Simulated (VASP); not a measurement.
# Li (Im-3m) in VASP: further runs, part 2 of 2

VASP 6.6.1.

**4. Single point, LDA**

File INCAR:

```
SYSTEM = Li
PREC = Accurate ; ENCUT = 520
EDIFF = 1E-7 ; ISMEAR = 1
SIGMA = 0.1 ; LREAL = .False.
LASPH = .True. ; NELM = 100
ALGO = Normal ; ISIF = 2
LWAVE = .False. ; LCHARG = .True.
GGA = CA ; LELF = .True.
LVHAR = .True. ; NBANDS = 8
```

File KPOINTS:

```
Automatic mesh
0
Gamma
  13 13 13
  0 0 0
```

File POSCAR:

```
Li
1.0
   -1.6816320888      1.6816320888      1.6816320888
    1.6816320888     -1.6816320888      1.6816320888
    1.6816320888      1.6816320888     -1.6816320888
Li
1
Direct
    0.0000000000      0.0000000000      0.0000000000
```

Potentials or basis: VASP PAW LDA potentials, release 64 (Li_sv).

Run with:

```sh
$ cat potpaw_LDA.64/Li_sv/POTCAR > POTCAR
$ mpirun -np 1 vasp_std > vasp.out
```

OUTCAR:

```text
SYSTEM = Li
   PREC = Accurate
   ENCUT = 520
   EDIFF = 1E-7
   ISMEAR = 1
   LREAL = .False.
   LASPH = .True.
   NELM = 100
   ISIF = 2
   GGA = CA

 ion  position               nearest neighbor table
   1  0.000  0.000  0.000-

  LATTYP: Found a body centered cubic cell.
 ALAT       =     3.3632641776

  Lattice vectors:

 A1 = (  -1.6816320888,   1.6816320888,   1.6816320888)
 A2 = (   1.6816320888,  -1.6816320888,   1.6816320888)
 A3 = (   1.6816320888,   1.6816320888,  -1.6816320888)

Analysis of symmetry for initial positions (statically):
=====================================================================
 Subroutine PRICEL returns:
 Original cell was already a primitive cell.

 Routine SETGRP: Setting up the symmetry group for a
 body centered cubic supercell.

 Subroutine GETGRP returns: Found 48 space group operations
 (whereof 48 operations were pure point group operations)
 out of a pool of 48 trial point group operations.

The static configuration has the point symmetry O_h .

Analysis of symmetry for dynamics (positions and initial velocities):
=====================================================================
 Subroutine PRICEL returns:
 Original cell was already a primitive cell.

 Routine SETGRP: Setting up the symmetry group for a
 body centered cubic supercell.

 Subroutine GETGRP returns: Found 48 space group operations
 (whereof 48 operations were pure point group operations)
 out of a pool of 48 trial point group operations.

The dynamic configuration has the point symmetry O_h .

 Subroutine INISYM returns: Found 48 space group operations
 (whereof 48 operations are pure point group operations),
 and found     1 'primitive' translations

----------------------------------------------------------------------------------------

                                     Primitive cell

  volume of cell :      19.0219

  direct lattice vectors                    reciprocal lattice vectors
    -1.681632089  1.681632089  1.681632089     0.000000000  0.297330197  0.297330197
     1.681632089 -1.681632089  1.681632089     0.297330197  0.000000000  0.297330197
     1.681632089  1.681632089 -1.681632089     0.297330197  0.297330197  0.000000000

  length of vectors
     2.912672217  2.912672217  2.912672217     0.420488397  0.420488397  0.420488397

  position of ions in fractional coordinates (direct lattice)
     0.000000000  0.000000000  0.000000000

  ion indices of the primitive-cell ions
   primitive index   ion index
                 1           1

----------------------------------------------------------------------------------------

 KPOINTS: Automatic mesh

Automatic generation of k-mesh.
 Grid dimensions read from file:
 generate k-points for:   13   13   13

 Generating k-lattice:

  Cartesian coordinates                     Fractional coordinates (reciprocal lattice)
     0.000000000  0.022871554  0.022871554     0.076923077  0.000000000  0.000000000
     0.022871554  0.000000000  0.022871554     0.000000000  0.076923077  0.000000000
     0.022871554  0.022871554  0.000000000     0.000000000  0.000000000  0.076923077

  Length of vectors
     0.032345261  0.032345261  0.032345261

  Shift w.r.t. Gamma in fractional coordinates (k-lattice)
     0.000000000  0.000000000  0.000000000

 Subroutine IBZKPT returns following result:
 ===========================================

 Found     84 irreducible k-points:

 Following reciprocal coordinates:
            Coordinates               Weight
  0.000000  0.000000  0.000000      1.000000
  0.076923  0.000000  0.000000     12.000000
  0.153846  0.000000  0.000000     12.000000
  0.230769  0.000000  0.000000     12.000000
  0.307692  0.000000  0.000000     12.000000
  0.384615  0.000000  0.000000     12.000000
[... 16 lines left out ...]
  0.153846  0.076923  0.076923     24.000000
  0.230769  0.076923  0.076923     24.000000
 [... further k-points ...]
   k-points           NKPTS =     84   k-points in BZ     NKDIM =     84   number of bands    NBANDS=      8
   number of dos      NEDOS =    301   number of ions     NIONS =      1
   total plane-waves  NPLWV =  13824
   dimension x,y,z NGX =    24 NGY =   24 NGZ =   24
   dimension x,y,z NGXF=    48 NGYF=   48 NGZF=   48
   ions per type =               1
   NGX,Y,Z   is equivalent  to a cutoff of  13.70, 13.70, 13.70 a.u.
   NGXF,Y,Z  is equivalent  to a cutoff of  27.40, 27.40, 27.40 a.u.
 SYSTEM =  Li
   PREC   = accura    normal or accurate (medium, high low for compatibility)
   ISTART =      0    job   : 0-new  1-cont  2-samecut
   ICHARG =      2    charge: 1-file 2-atom 10-const
   ISPIN  =      1    spin polarized calculation?
   LNONCOLLINEAR =      F non collinear calculations
   LSORBIT =      F    spin-orbit coupling
   LASPH  =      T    aspherical Exc in radial PAW
   ENCUT  =  520.0 eV  38.22 Ry    6.18 a.u.   5.42  5.42  5.42*2*pi/ulx,y,z
   NELM   =    100;   NELMIN=  2; NELMDL= -5     # of ELM steps
   EDIFF  = 0.1E-06   stopping-criterion for ELM
   LREAL  =      F    real-space projection
   EDIFFG = 0.1E-05   stopping-criterion for IOM
   NSW    =      0    number of steps for IOM
   IBRION =     -1    ionic relax: 0-MD 1-quasi-New 2-CG
   NFREE  =      0    steps in history (QN), initial steepest desc. (CG)
   ISIF   =      2    stress and relaxation
   ISYM   =      2    0-nonsym 1-usesym 2-fastsym
   POTIM  = 0.5000    time-step for ionic-motion
   TEBEG  =    0.0;   TEEND  =   0.0 temperature during run
   PSTRESS=    0.0 pullay stress
   NELECT =       3.0000    total number of electrons
   NUPDOWN=      -1.0000    fix difference up-down
   EMIN   =  10.00;   EMAX   =-10.00  energy-range for DOS
   EFERMI =   0.00;   METHOD = LEGACY
   ISMEAR =     1;   SIGMA  =   0.10  broadening in eV -4-tet -1-fermi 0-gaus
   EFERMI_NEDOS =   21; number of points for ismear=-14 and -15
   IALGO  =     38    algorithm
   IMIX   =      4    mixing-type and parameters
     AMIX     =   0.40;   BMIX     =  1.00
     AMIX_MAG =   1.60;   BMIX_MAG =  1.00
  volume/ion in A,a.u.               =      19.02       128.37
  Fermi-wavevector in a.u.,A,eV,Ry     =   0.884500  1.671462 10.644374  0.782339
  Thomas-Fermi vector in A             =   2.005408
   LORBIT       =      0    0 simple, 1 ext, 2 COOP (PROOUT), +10 PAW based schemes
   GGA     = CA    functional components
   LHFCALC =     F    Hartree Fock is set to
   AEXX    =    0.0000 exact exchange contribution
   IVDW    =     0    specifies the selected vdW correction
   LEPSILON=     F    determine dielectric tensor
   LRPA    =     F    only Hartree local field effects (RPA)
 non-spin polarized calculation
 Methfessel and Paxton  Order N= 1 SIGMA  =   0.10
  energy-cutoff  :      520.00
  volume of cell :       19.02
 maximum number of plane-waves:       533
 NGX is ok and might be reduce to    24
   NGX = 11   NGY = 11   NGZ = 11

 number of electron       3.0000006 magnetization

 Free energy of the ion-electron system (eV)
  ---------------------------------------------------
  ext. energy  EPLUGINS =         0.00000000
  ---------------------------------------------------
  free energy    TOTEN  =        -2.04589553 eV

  energy without entropy =       -2.04594227  energy(sigma->0) =       -2.04591111

 E-fermi :   0.8422     XC(G=0):  -7.3063

 val. band max:        0.8319221427   @ k =   0.4615   0.0000   0.0000
 cond. band min:       0.9267865825   @ k =   0.2308   0.1538   0.1538
 fundamental gap:      0.0948644398
 Fermi energy:         0.8422089742

 k-point     1 :       0.0000    0.0000    0.0000
  band No.  band energies     occupation
      1     -44.7434      2.00000
      2      -2.7877      2.00000
      3      15.7935      0.00000
      4      15.7935      0.00000
      5      15.7935      0.00000
      6      20.9538      0.00000
      7      20.9538      0.00000
      8      20.9538      0.00000
[... 243 lines left out ...]
 k-point    24 :       0.2308    0.0769    0.0769
  band No.  band energies     occupation
      1     -44.7231      2.00000
      2      -0.7659      2.00000
      3       8.1188      0.00000
      4      11.1446      0.00000
      5      11.6707      0.00000
      6      18.7349      0.00000
      7      19.4208      0.00000
      8      22.6142      0.00000

 [... further k-points ...]
[... 5 lines left out ...]
  --------------------------------------------------------------------------------------
  -------------------------------------------------------------------------------------
  Total       -0.0189485     -0.0189485     -0.0189485      0.0000000      0.0000000     -0.0000000
  in kB       -1.5960000     -1.5960000     -1.5960000      0.0000000      0.0000000     -0.0000000
  external PRESSURE =      -1.5960000 kB  Pullay stress =       0.0000000 kB

 VOLUME and BASIS-vectors are now :
 -----------------------------------------------------------------------------
  energy-cutoff  :      520.00
  volume of cell :       19.02
      direct lattice vectors                 reciprocal lattice vectors
    -1.681632089  1.681632089  1.681632089     0.000000000  0.297330197  0.297330197
     1.681632089 -1.681632089  1.681632089     0.297330197  0.000000000  0.297330197
     1.681632089  1.681632089 -1.681632089     0.297330197  0.297330197  0.000000000

 POSITION                                       TOTAL-FORCE (eV/Angst)
 -----------------------------------------------------------------------------------
      0.00000      0.00000      0.00000         0.000000      0.000000      0.000000
 -----------------------------------------------------------------------------------
    total drift:                                0.000000      0.000000     -0.000000

  FREE ENERGIE OF THE ION-ELECTRON SYSTEM (eV)
  ---------------------------------------------------
  free  energy   TOTEN  =        -2.0458955262 eV

  energy  without entropy=       -2.0459422709  energy(sigma->0) =       -2.04591111
```

stdout:

```text
POSCAR found type information on POSCAR Li
 POSCAR found :  1 types and       1 ions
 scaLAPACK will be used
 LDA part: xc-table for (Slater(with rela. corr.)+CA(PZ))
 , standard interpolation
 POSCAR, INCAR and KPOINTS ok, starting setup
 FFT: planning ... GRIDC
 FFT: planning ... GRID_SOFT
 FFT: planning ... GRID
 WAVECAR not read
 entering main loop
```

Run time: 5.9 s. Hardware: 1 thread of Intel Xeon Platinum 8259CL at 2.50GHz (Skylake/Cascade Lake), shared host; peak memory 0.12 GiB.

What came out:

```
Free energy            : -2.0459 eV
Band gap on the k mesh : none (metal or under the smearing width)
```

Levels at points of the mesh, in eV from the Fermi level:
| k point | band 1 | band 2 | band 3 | band 4 | band 5 |
| --- | --- | --- | --- | --- | --- |
| (0.00, 0.00, 0.00) | -45.59 | -3.63 | 14.95 | 14.95 | 14.95 |

Caveat: the cutoff is under 1.25 times the usual one of these potentials, so pressure, stress and relaxed cells hold a basis-set (Pulay) error.

**5. Summary**

| smearing | gap on the mesh (eV) |
| --- | --- |
| methfessel-paxton 0.01 eV | none |
| methfessel-paxton 0.03 eV | none |
| methfessel-paxton 0.1 eV | none |

Alike in all rows: task single point; level LDA; potentials or basis VASP PAW LDA potentials, release 64 (Li_sv); no spin polarisation; cell as given; k mesh 13 × 13 × 13; cutoff (eV) 520.

Every run on the cell as given and a fine mesh finds a metal.

Caveats: the cutoff is under 1.25 times the usual one of these potentials, so pressure, stress and relaxed cells hold a basis-set (Pulay) error.

Total energies depend on the potentials used, so only differences within one code and one set of settings carry meaning.
